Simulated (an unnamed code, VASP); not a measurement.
**ZrSeS (1T-ZrSSe monolayer) in two plane-wave programs**

One calculation is typed for both programs; each brings its own data sets. How far apart do they land? The structure shown is the end of the unnamed-code relaxation below.

Calculated with the unnamed code; plane waves, with VASP 6.6.1 beside it; PBE with D3(BJ).

### Step 1. Set-up

The cell holds 3 atoms: 1 Se, 1 Zr and 1 S. Its edges and angles: a = 3.701 Å, b = 3.701 Å, c = 37.602 Å, α = 90.0°, β = 90.0°, γ = 120.0°. Vacuum lies along c.

### Step 2. The unnamed code: relaxation, PBE with D3(BJ)

The unnamed code runs on its default PAW (the set named soft_2) files.

This run makes the geometry at which the two programs are then compared.

input.yaml

```yaml
crystal:
  lattice:
    - [3.74, 0.0, 0.0]
    - [-1.87, 3.2389350102, 0.0]
    - [0.0, 0.0, 37.6022577791]
  atoms:
    - { symbol: Se, position: [0.6666666667, 0.3333333333, 0.4560896343] }
    - { symbol: Zr, position: [0.0, 0.0, 0.5032857557] }
    - { symbol: S, position: [0.3333333333, 0.6666666667, 0.5439103657] }
  periodic: [true, true, false]
kpoints:
  mp_grid: { grid: [12, 12, 1] }
hamiltonian:
  xc: pbe
  dispersion: d3bj
scf:
  occupations: { method: fermi_dirac, width: 0.05 }
  convergence: { dr2_threshold: 1.0e-09 }
relax:
  f_tol: 0.004
  max_steps: 90
  cell: {}
output:
  write_potential: true
  write_density: true
  volumetric_format: npy
```

Command:

```sh
$ dft run input.yaml --threads 4 --pin off --max-ram 8192MiB --backend cpu --events-out ev --progress --plain --runs-dir out
```

Numbers of over 12 decimals in the logs are rounded to 6 here.

Log:

```text
Warning: relax.cell: scf.convergence.dr2_threshold = 1e-9 eV is looser than the 1.69539358454e-10 eV advised for a relaxation that steers and ends on the stress (1e-10 eV for each atom of the cell: 3, times the square of relax.cell.stress_2d_tol = 0.05 N/m over 13.3 Å (the atoms' height at the walk's start and 5 Å past either face), 3.759e-2 GPa, over a crystal's default 0.05). What an SCF threshold leaves in a stress goes as its square root, and in the free energy as the threshold itself, and one threshold admits the most on a small cell: [figures from the program's tests cut] Set scf.convergence.dr2_threshold to 1.69539358454e-10 eV or tighter. [rest of the remark cut]
Engine: dft, x86_64-unknown-linux-gnu
Pseudopotentials: kind: paw
Pseudopotential: Se, paw, valence charge 16, recommended cutoff 420 eV (normal), Se.paw
Pseudopotential: Zr, paw, valence charge 12, recommended cutoff 420 eV (normal), Zr.paw
Pseudopotential: S, paw, valence charge 6, recommended cutoff 420 eV (normal), S.paw
Functional definition: PBE
  parameter kappa = 0.804
  parameter beta = 0.066725
  exchange = pbe_x(kappa = kappa, mu = beta*pi^2/3)
  correlation = pbe_c(beta = beta)
Crystal: 3 atoms, lattice volume = 455.499 Å³
Basis set: ecut = 420 eV, 8957 PW (Γ), exchange–correlation on 50×50×512 points (8 copies of the dense FFT grid, shifted against one another)
Bands: 21, of which v1, the nominal top of the filled ones, is band 17 counted from 1 (16 counted from 0)
Symmetry: 6 space group operations
Space group: P3m1 (ITA 156), of the structure as read, at distance tolerance 7.7e-5 Å
k-points: 19 of 144 (time reversal used)
Non-local potential: Se, projectors of the file, l = 0: 2, l = 1: 2, l = 2: 3, l = 3: 1
Non-local potential: Zr, projectors of the file, l = 0: 3, l = 1: 2, l = 2: 2, l = 3: 2
Non-local potential: S, projectors of the file, l = 0: 2, l = 1: 2, l = 2: 2
PAW form: soft (Blöchl's): semilocal exchange-correlation on the pseudo side does not see the compensation charge
PAW one-centre angular grid: Se, 590 points (default); XC on 64 Gauss nodes
PAW one-centre angular grid: Zr, 590 points (default); XC on 64 Gauss nodes
PAW one-centre angular grid: S, 110 points (default); XC on 64 Gauss nodes
Initial density: superposition of atomic densities (neutral atoms: chi_scale 0, normalization atom), corrected by the library's trained network
Initial wavefunctions: pseudopotential atomic-orbital guess
Functional: x = pbe(κ = 0.804, μ = 0.219515), c = pbe(β = 0.066725)
SCF iter   1: F=—  HF=-10559.918706 eV  |F-HF|=—  |Δ(HF+E_count)|=         —  Δρ=9.20e-4  dr2=3.99e-2  ethr=1.77e-3  ⟨swp⟩=11.2  Hψ=2732  notcnv=0
preconditioner: auto → Resta (q_TF=auto, 1.770 Å⁻¹)  ε∞=1.9  [insulator: Δε(μ)=0.386 eV  Ē_g=7.173 eV  σ=0.050 eV  W_gap=0.95  n_scr=20 (ndim 8)  ℏωp=7.0 eV  f_vac=0.810  D(μ)=0.04/eV (n_scr^D=0)  ε∞_Penn≈1.9  vacuum switching on, ρ_ref=3.7e-3 e/Å³]
SCF iter   2: F=—  HF=-10559.928759 eV  |F-HF|=—  |Δ(HF+E_count)|=   1.01e-2  Δρ=1.73e-3  dr2=1.45e-1  ethr=1.17e-4  ⟨swp⟩=4.1  Hψ=923  notcnv=0
preconditioner: auto → LDOS  [insulator: Δε(μ)=0.272 eV  Ē_g=7.164 eV  σ=0.050 eV  W_gap=0.86  n_scr=20 (ndim 8)  ℏωp=7.0 eV  f_vac=0.810  D(μ)=0.11/eV (n_scr^D=2)  ε∞_Penn≈1.9  β→1.0]
SCF iter   3: F=—  HF=-10559.916947 eV  |F-HF|=—  |Δ(HF+E_count)|=   1.18e-2  Δρ=3.85e-4  dr2=2.01e-3  ethr=1.17e-4  ⟨swp⟩=2.9  Hψ=646  notcnv=0
SCF iter   4: F=—  HF=-10559.916440 eV  |F-HF|=—  |Δ(HF+E_count)|=   5.07e-4  Δρ=9.47e-5  dr2=7.46e-5  ethr=5.91e-6  ⟨swp⟩=3.1  Hψ=678  notcnv=0
SCF iter   5: F=—  HF=-10559.916464 eV  |F-HF|=—  |Δ(HF+E_count)|=   2.33e-5  Δρ=2.85e-5  dr2=1.38e-5  ethr=2.19e-7  ⟨swp⟩=3.1  Hψ=765  notcnv=0
SCF iter   6: F=—  HF=-10559.916469 eV  |F-HF|=—  |Δ(HF+E_count)|=   4.94e-6  Δρ=1.40e-5  dr2=2.95e-6  ethr=4.05e-8  ⟨swp⟩=3.0  Hψ=633  notcnv=0
SCF iter   7: F=—  HF=-10559.916549 eV  |F-HF|=—  |Δ(HF+E_count)|=   8.04e-5  Δρ=4.42e-6  dr2=1.94e-7  ethr=8.67e-9  ⟨swp⟩=2.9  Hψ=665  notcnv=0
SCF iter   8: F=—  HF=-10559.916549 eV  |F-HF|=—  |Δ(HF+E_count)|=   1.16e-7  Δρ=1.61e-6  dr2=2.52e-8  ethr=5.70e-10  ⟨swp⟩=2.8  Hψ=723  notcnv=0
SCF iter   9: F=—  HF=-10559.916549 eV  |F-HF|=—  |Δ(HF+E_count)|=   1.45e-8  Δρ=3.39e-7  dr2=1.33e-9  ethr=7.41e-11  ⟨swp⟩=2.7  Hψ=675  notcnv=0
[...]
Crystal: 3 atoms, lattice volume = 447.091 Å³
Basis set: ecut = 420 eV, 8765 PW (Γ), exchange–correlation on 50×50×512 points (8 copies of the dense FFT grid, shifted against one another)
iter 1 solved again at ethr=1.60e-6 eV; its pass at ethr=3.10e-3 eV (dr2=5.46e-4 eV) is discarded
SCF iter   1: F=—  HF=-10560.130017 eV  |F-HF|=—  |Δ(HF+E_count)|=         —  Δρ=1.51e-4  dr2=5.17e-4  ethr=1.60e-6  ⟨swp⟩=3.5  Hψ=3069  notcnv=0
preconditioner: auto → Resta (q_TF=auto, 1.776 Å⁻¹)  ε∞=1.9  [insulator: Δε(μ)=0.632 eV  Ē_g=7.584 eV  σ=0.050 eV  W_gap=1.00  n_scr=20 (ndim 8)  ℏωp=7.0 eV  f_vac=0.815  D(μ)=0.00/eV (n_scr^D=0)  ε∞_Penn≈1.9  vacuum switching on, ρ_ref=4.2e-3 e/Å³]
SCF iter   2: F=—  HF=-10560.129981 eV  |F-HF|=—  |Δ(HF+E_count)|=   3.66e-5  Δρ=1.41e-4  dr2=4.15e-4  ethr=1.52e-6  ⟨swp⟩=2.0  Hψ=522  notcnv=0
SCF iter   3: F=—  HF=-10560.129928 eV  |F-HF|=—  |Δ(HF+E_count)|=   5.32e-5  Δρ=4.05e-5  dr2=3.90e-5  ethr=1.22e-6  ⟨swp⟩=2.2  Hψ=493  notcnv=0
SCF iter   4: F=—  HF=-10560.129918 eV  |F-HF|=—  |Δ(HF+E_count)|=   1.02e-5  Δρ=2.44e-5  dr2=6.91e-6  ethr=1.15e-7  ⟨swp⟩=3.1  Hψ=581  notcnv=0
SCF iter   5: F=—  HF=-10560.129915 eV  |F-HF|=—  |Δ(HF+E_count)|=   2.15e-6  Δρ=1.18e-5  dr2=7.95e-7  ethr=2.03e-8  ⟨swp⟩=2.6  Hψ=635  notcnv=0
SCF iter   6: F=—  HF=-10560.129999 eV  |F-HF|=—  |Δ(HF+E_count)|=   8.35e-5  Δρ=2.56e-6  dr2=4.41e-8  ethr=2.34e-9  ⟨swp⟩=3.0  Hψ=820  notcnv=0
SCF iter   7: F=—  HF=-10560.129999 eV  |F-HF|=—  |Δ(HF+E_count)|=   2.69e-8  Δρ=7.07e-7  dr2=2.12e-9  ethr=1.30e-10  ⟨swp⟩=3.6  Hψ=874  notcnv=0
SCF iter   8: F=-10560.129999 eV  HF=-10560.129999 eV  |F-HF|=1.55e-9  |Δ(HF+E_count)|=   9.88e-9  Δρ=1.81e-7  dr2=1.16e-10  ethr=2.94e-12  ⟨swp⟩=11.8  Hψ=2948  notcnv=0
SCF 4 converged in 8 iterations: F = -10560.129999 eV  dr2 = 1.16e-10
relax step   4: F+E_penalty+E_count = -10560.12999896 eV  Δ(F+E_penalty+E_count) = -1.108e-3 eV  max|allowed force component| = 1.641e-2 eV/Å  Δτ_max = 0.0007 Å  P = -0.121 N/m  Ω = 447.091 Å³  energy of the carried Pulay correction = +1.138e-4 eV  fix = [c, alpha, beta]  reactions: c -0.000 N/m  (8 SCF iters, accepted)
[...]
relax step   5: F+E_penalty+E_count = -10560.13012846 eV  Δ(F+E_penalty+E_count) = -1.295e-4 eV  max|allowed force component| = 3.380e-3 eV/Å  Δτ_max = 0.0019 Å  P = +0.002 N/m  Ω = 445.962 Å³  energy of the carried Pulay correction = +1.293e-4 eV  fix = [c, alpha, beta]  reactions: c +0.000 N/m  (7 SCF iters, accepted)
[...]
relax step   6: F+E_penalty+E_count = -10560.12997938 eV  Δ(F+E_penalty+E_count) = +1.491e-4 eV  max|allowed force component| = 3.377e-3 eV/Å  Δτ_max = 0.0000 Å  P = +0.003 N/m  Ω = 445.962 Å³  fix = [c, alpha, beta]  reactions: c +0.000 N/m  stress off target by 2.91e-3 N/m on what of the cell is left free  SCF on the basis re-selected at this cell (its energy is not comparable with the rows above)  (4 SCF iters)
basis re-selected at this cell: Δ(F+E_penalty+E_count) = +1.491e-4 eV, ΔP = +0.001 N/m vs the last step (what re-selecting the basis moved, of the pressure what is left beyond the Pulay correction that the steps carried, after the strain that the cell walked since its last selection, with what the two solves' SCF thresholds leave and, on support functions, any second-order correction that the steps lacked; it is no m [...]
SCF converged after 4 iterations
Free energy (F): -10560.129979 eV
Harris-Foulkes:  -10560.129979 eV  (|F-HF|=3.49e-10)
Internal energy: -10560.129910 eV  (E = F + TS)
E sigma→0 (E₀):  -10560.129945 eV
Entropy (-TS):   -0.000070 eV (-0.023 meV/atom)
Fermi energy:    -5.496076 eV
--- Per-component energies (eV) ---
  E_band       = -1003.195401
  E_kinetic    = 558.481096
  E_local      = -73426.505189  (includes V_loc(G=0)·N_el)
  E_nonlocal   = -489.716269
  E_hartree    = 36298.514026
  E_xc         = -363.959184
  E_vxc        = -377.676650  (∫ρ·V_xc dr)
  E_paw        = -5464.579042  (= ΣΔE_a)
  E_vpaw       = 135.195438  (= ΣTr[D̂ρ^β])
  E_aug_tail   = -0.000568  (compensation charges beyond the density's cutoff)
  E_ewald      = 32328.413346
  E_disp       = -0.778126  (pairwise vdW)
  E_smearing   = -0.000070  (= −TS)
  E_closure    = 0.000000  (closes the sum)
  Σ components = -10560.129979   (vs F -10560.129979, Δ=0.00e0)
--- Forces (eV/Å), atoms counted from 1 ---
  atom   1  Se     0.00000000     0.00000000     0.00093506
  atom   2  Zr     0.00000000     0.00000000    -0.00337831
  atom   3  S      0.00000000     0.00000000     0.00244008
  max |Σ_I F_I| component: 3.17e-6 eV/Å
--- 2D stress c σ (N/m, compression-positive) ---
        0.002908       0.000000       0.000000
        0.000000       0.002908       0.000000
        0.000000       0.000000       0.000000
  P = ½ c Tr σ = 0.0029 N/m
--- Band table (eV; the first three rows and the last of 19) ---
  k-point 0: bands = [... 13 lower, -8.6470, -7.0192, -5.7826, -5.7826, -4.5415, -4.5415, -3.7988, -1.0678]
  k-point 1: bands = [... 13 lower, -8.6120, -6.8659, -6.3156, -6.0229, -4.4658, -4.2645, -3.6598, -1.4758]
  k-point 2: bands = [... 13 lower, -8.5300, -7.3739, -6.5720, -6.4121, -4.5653, -3.7829, -3.3765, -1.8749]
  k-point 18: bands = [... 13 lower, -9.1764, -8.0596, -7.8385, -7.7716, -3.7649, -3.3005, -3.0484, -1.1597]
  the weakly bound empty levels are not read free of the cell's end (no_gap_told)
--- Relaxed structure (5 steps of the walk, 5 accepted, 1 SCFs on fresh bases) ---
  F+E_penalty+E_count = -10560.12997938 eV   max|allowed force component| = 3.377e-3 eV/Å   (the final SCF, on the basis selected at the relaxed cell)
  cell:  # Å, volume = 445.9617 Å³
    - [3.700637, -2.9134357298342594e-18, 0]
    - [-1.850319, 3.204846, 0]
    - [0, 0, 37.6022577791]
  atoms:
    - { symbol: Se, position: [0.666667, 0.333333, 0.459454] }
    - { symbol: Zr, position: [0, 0, 0.503290] }
    - { symbol: S, position: [0.333333, 0.666667, 0.540542] }
```

It took 18 s on 4 threads of AMD EPYC 9R14 (Zen 4), shared host; peak memory 0.84 GiB.

### Step 3. VASP: single point, PBE with D3(BJ)

The same cell, functional, mesh and smearing now go to VASP, with its own data sets.

Lines of VASP's logs that name or quote its potential files are left out.

INCAR

```
SYSTEM = ZrSeS
PREC = Accurate
ENCUT = 400
EDIFF = 1E-06
NELM = 120
ISMEAR = -1
SIGMA = 0.05
LREAL = .FALSE.
ALGO = Normal
GGA = PE
IVDW = 12
NBANDS = 18
LASPH = .TRUE.
LORBIT = 11
LWAVE = .FALSE.
LCHARG = .FALSE.
ISIF = 2
LDIPOL = .TRUE.
IDIPOL = 3
DIPOL = 0.5 0.5 0.501
LVHAR = .TRUE.
GGA_COMPAT = .FALSE.
EFERMI = MIDGAP
NELMDL = -8
```

POSCAR

```
ZrSeS
1.0
    3.7006371558      0.0000000000      0.0000000000
   -1.8503185779      3.2048457871      0.0000000000
    0.0000000000      0.0000000000     37.6022577791
Se Zr S
1 1 1
Direct
    0.6666666667      0.3333333333      0.4594542061
    0.0000000000      0.0000000000      0.5032896685
    0.3333333333      0.6666666667      0.5405418811
```

KPOINTS

```
Automatic mesh
0
Gamma
12 12 1
0 0 0
```

The projector-augmented-wave data sets are Se, Zr_sv and S (PBE family, release 64).

Command:

```sh
$ mpirun -np 1 vasp_std
```

Log:

```text
[banner, memory and clock lines left out]
running    1 mpi-ranks, on    1 nodes
 distrk:  each k-point on    1 cores,    1 groups
 distr:  one band on    1 cores,    1 groups

 POSCAR found type information on POSCAR SeZrS
 POSCAR found :  3 types and       3 ions
 LDA part: xc-table for (Slater+PW92), standard interpolation
 POSCAR, INCAR and KPOINTS ok, starting setup
 FFT: planning ... GRIDC
 FFT: planning ... GRID_SOFT
 FFT: planning ... GRID
 WAVECAR not read
 entering main loop
       N       E                     dE             d eps       ncg     rms          rms(c)
DAV:   1     0.127829734104E+03    0.12783E+03   -0.89124E+03   980   0.755E+02
DAV:   2    -0.434319695046E+01   -0.13217E+03   -0.12865E+03   948   0.180E+02
DAV:   3    -0.220920387577E+02   -0.17749E+02   -0.17721E+02  1304   0.581E+01
DAV:   4    -0.223629156903E+02   -0.27088E+00   -0.27038E+00   984   0.794E+00
DAV:   5    -0.223756016339E+02   -0.12686E-01   -0.12680E-01  1160   0.133E+00
DAV:   6    -0.223757585826E+02   -0.15695E-03   -0.15692E-03  1000   0.166E-01
DAV:   7    -0.223757656299E+02   -0.70473E-05   -0.70465E-05  1102   0.245E-02
DAV:   8    -0.223757657162E+02   -0.86275E-07   -0.86428E-07   920   0.400E-03    0.147E+01
DAV:   9    -0.205747999187E+02    0.18010E+01   -0.64535E+00   752   0.138E+01    0.665E+00
DAV:  10    -0.205112782963E+02    0.63522E-01   -0.65007E-01  1000   0.429E+00    0.266E+00
DAV:  11    -0.205134345699E+02   -0.21563E-02   -0.92339E-02   952   0.183E+00    0.753E-01
DAV:  12    -0.205113740610E+02    0.20605E-02   -0.12857E-02   942   0.793E-01    0.289E-01
DAV:  13    -0.205108079577E+02    0.56610E-03   -0.11982E-03   952   0.218E-01    0.146E-01
DAV:  14    -0.205104046528E+02    0.40330E-03   -0.33700E-04   974   0.102E-01    0.458E-02
[...]
DAV:  20    -0.205106763596E+02   -0.24820E-04   -0.76363E-07   790   0.316E-03    0.239E-03
DAV:  21    -0.205107251814E+02   -0.48822E-04   -0.18163E-06   800   0.384E-03    0.145E-03
DAV:  22    -0.205107384106E+02   -0.13229E-04   -0.35945E-07   752   0.186E-03    0.114E-03
DAV:  23    -0.205107584769E+02   -0.20066E-04   -0.67352E-07   658   0.223E-03    0.122E-03
DAV:  24    -0.205107607972E+02   -0.23202E-05   -0.38976E-08   678   0.804E-04    0.339E-04
DAV:  25    -0.205107650420E+02   -0.42449E-05   -0.10891E-07   658   0.881E-04    0.234E-04
DAV:  26    -0.205107664980E+02   -0.14560E-05   -0.32884E-08   634   0.480E-04    0.796E-05
DAV:  27    -0.205107671217E+02   -0.62362E-06   -0.67720E-09   602   0.256E-04
   1 F= -.21288950E+02 E0= -.21288914E+02  d E =-.710045E-04
```

Hardware: 1 MPI rank of Intel Xeon 6975P-C (Granite Rapids), shared host.

From OUTCAR (step 3):

```text
ion  position               nearest neighbor table
   1  0.667  0.333  0.459-   2 2.70   2 2.70   2 2.70
   2  0.000  0.000  0.503-   3 2.55   3 2.55   3 2.55   1 2.70   1 2.70   1 2.70
   3  0.333  0.667  0.541-   2 2.55   2 2.55   2 2.55

  LATTYP: Found a hexagonal cell.
 ALAT       =     3.7006371558
 C/A-ratio  =    10.1610226012

 Subroutine GETGRP returns: Found  6 space group operations
 (whereof  6 operations were pure point group operations)

The static configuration has the point symmetry C_3v.

 Found     19 irreducible k-points:

   k-points           NKPTS =     19   k-points in BZ     NKDIM =     19   number of bands    NBANDS=     18

   dimension x,y,z NGX =    24 NGY =   24 NGZ =  250
   dimension x,y,z NGXF=    48 NGYF=   48 NGZF=  500

   ENCUT  =  400.0 eV  29.40 Ry    5.42 a.u.   6.03  6.03 61.32*2*pi/ulx,y,z

   NELECT =      24.0000    total number of electrons

 k-points in reciprocal lattice and weights: Automatic mesh
   0.00000000  0.00000000  0.00000000       0.007
   0.08333333  0.00000000  0.00000000       0.042
   0.16666667  0.00000000  0.00000000       0.042
   0.25000000  0.00000000  0.00000000       0.042
   0.33333333  0.00000000  0.00000000       0.042
   0.41666667  0.00000000  0.00000000       0.042
   0.50000000  0.00000000  0.00000000       0.021
   0.08333333  0.08333333  0.00000000       0.042
   0.16666667  0.08333333  0.00000000       0.083
[...]
0.33333333  0.25000000  0.00000000       0.083
   0.33333333  0.33333333  0.00000000       0.014

 dipolmoment           0.000000      0.000000     -0.002711 electrons x Angstroem

 average (electrostatic) potential at core
       1 -61.4393       2 -88.3567       3 -95.0331

 E-fermi :  -3.8152

 k-point     1 :       0.0000    0.0000    0.0000
  band No.  band energies     occupation
    ...
      8      -6.9639      2.00000
      9      -6.9639      2.00000
     10      -5.3356      2.00000
     11      -4.1007      1.99340
     12      -4.1007      1.99340
     13      -2.8583      0.00000
     14      -2.8583      0.00000
     15      -2.1184      0.00000
     16       0.6191      0.00000
     17       0.6191      0.00000
    ...

 k-point     2 :       0.0833    0.0000    0.0000
  band No.  band energies     occupation
    ...
      8      -7.1383      2.00000
      9      -6.9290      2.00000
     10      -5.1834      2.00000
     11      -4.6333      2.00000
     12      -4.3411      1.99995
     13      -2.7829      0.00000
     14      -2.5810      0.00000
     15      -1.9786      0.00000
     16       0.2094      0.00000
     17       0.5697      0.00000
    ...

 k-point     3 :       0.1667    0.0000    0.0000
  band No.  band energies     occupation
    ...
      8      -7.4425      2.00000
      9      -6.8470      2.00000
     10      -5.6940      2.00000
     11      -4.8882      2.00000
     12      -4.7304      2.00000
     13      -2.8833      0.00000
     14      -2.0989      0.00000
     15      -1.6940      0.00000
     16      -0.1898      0.00000
     17       0.5039      0.00000
    ...

 Edisp (eV)   -0.77818

  Total      -0.00697    -0.00697     0.00477     0.00000     0.00000     0.00000
  in kB      -0.02505    -0.02505     0.01712     0.00000     0.00000     0.00000
  external pressure =       -0.01 kB  Pullay stress =        0.00 kB

  energy-cutoff  :      400.00
  volume of cell :      445.96
      direct lattice vectors                 reciprocal lattice vectors
     3.700637156  0.000000000  0.000000000     0.270223737  0.156013747  0.000000000
    -1.850318578  3.204845787  0.000000000     0.000000000  0.312027494  0.000000000
     0.000000000  0.000000000 37.602257779     0.000000000  0.000000000  0.026594148

 POSITION                                       TOTAL-FORCE (eV/Angst)
 -----------------------------------------------------------------------------------
      1.85032      1.06828     17.27652         0.000000      0.000000     -0.017130
      0.00000      0.00000     18.92483        -0.000000      0.000000      0.002369
     -0.00000      2.13656     20.32560         0.000000      0.000000      0.014761
 -----------------------------------------------------------------------------------
    total drift:                               -0.000000     -0.000000     -0.000172

  FREE ENERGIE OF THE ION-ELECTRON SYSTEM (eV)
  ---------------------------------------------------
  free  energy   TOTEN  =       -21.2889496199 eV

  energy  without entropy=      -21.2888786154  energy(sigma->0) =      -21.28891412

 vacuum level on the upper side and lower side of the slab         1.656         1.697

 total charge
# of ion       s       p       d       tot
------------------------------------------
    1        1.465   2.395   0.028   3.887
    2        2.171   6.017   1.456   9.644
    3        1.343   2.420   0.000   3.763
--------------------------------------------------
tot          4.979  10.831   1.484  17.294

[... 3 further parts left out ...]
```

### Step 4. Comparison

Known differences besides the potentials themselves: the unnamed code cuts the interaction across the vacuum, VASP repeats the sheet with a dipole correction (LDIPOL); the data sets hold 34 valence electrons in the unnamed code (on its default PAW (the set named soft_2) files) and 24 in VASP; the cutoff is 420 eV in the unnamed code and 400 eV in VASP. Total energies have different zeros and are not compared.

Both answers:

```csv
quantity,unnamed code,VASP,difference
gap on the k mesh (eV),0.623,0.621,+0.002
```

The largest component of a force difference here is 18 meV/Å. A gap on the mesh is an upper bound, since the band edges may lie between its points. Where the cell holds vacuum, a pressure given here is an average over it and none of the material.

### Step 5. Summary of results

```yaml
difference_in_gap_on_the_k_mesh_single_point_pbe_with_d3_bj: 0.0022 eV
r_m_s_force_difference_single_point_pbe_with_d3_bj: 7.5 meV/Å
```

The r.m.s. force difference is 7.5 meV/Å (single point, PBE with D3(BJ)), within the 12 meV/Å picked in this series as the mark of a large difference. The data sets hold unlike numbers of valence electrons (34 in the unnamed code and 24 in VASP), so part of the differences may come from the potentials. How closely two codes agree says nothing of how well the functional describes the real material.

[Lines on the potential files, build, host, timing and source positions are cut from VASP's logs without a mark.]

[Logs are printed without paths, hosts, clocks, repeated set-up lines and the standing remarks that a program may print on its own settings, such as how far it seeks lower states.]

[Hosts, paths, dates, database ids (printed as entryN), source tags and the programs' standing remarks are cut or masked in the printed files.]

[VASP runs that did not converge can be left out without a line of their own.]
